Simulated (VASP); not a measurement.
A run of VASP 6.6.1:

The input INCAR:

```
PREC = Accurate
ENCUT = 600
EDIFF = 1E-6
ISMEAR = -1
SIGMA = 0.05
LREAL = F
LASPH = T
NELM = 120
ALGO = Normal
ISIF = 3
LWAVE = F
LCHARG = F
ISPIN = 2
MAGMOM = 3 0 0
LORBIT = 11
LMAXMIX = 4
GGA = RE
IBRION = 2
NSW = 40
EDIFFG = -0.02
AMIX = 0.2
BMIX = 1E-4
AMIX_MAG = 0.8
BMIX_MAG = 1E-4
PSTRESS = 50
```

KPOINTS

```
regular mesh
0
Gamma
  7 7 5
```

File POSCAR:

```
CrF2
1.0
    3.0364826400      0.0000000000      0.0000000000
   -1.5182413200      2.6296711100      0.0000000000
    0.0000000000      0.0000000000      4.8984767100
Cr F
1 2
Direct
    0.0000000000      0.0000000000      0.0000000000
    0.3333333333      0.6666666667      0.2520000000
    0.6666666667      0.3333333333      0.7480000000
```

Potentials or basis: VASP PAW PBE potentials, release 64 (Cr_pv, F).

Command:

```sh
$ cat potpaw_PBE.64/Cr_pv/POTCAR potpaw_PBE.64/F/POTCAR > POTCAR
$ mpirun -np 1 vasp_std > vasp.out
```

Hardware: 1 thread of Intel(R) Xeon(R) 6975P-C (Granite Rapids) (shared host).

Task: Estimate the wall time of this run.

Result: Run time: 3.9 min on 1 thread of Intel(R) Xeon(R) 6975P-C (Granite Rapids), on a shared host, peak memory 0.21 GiB. Counts: scf iterations 178, k points 32, ion steps 23.
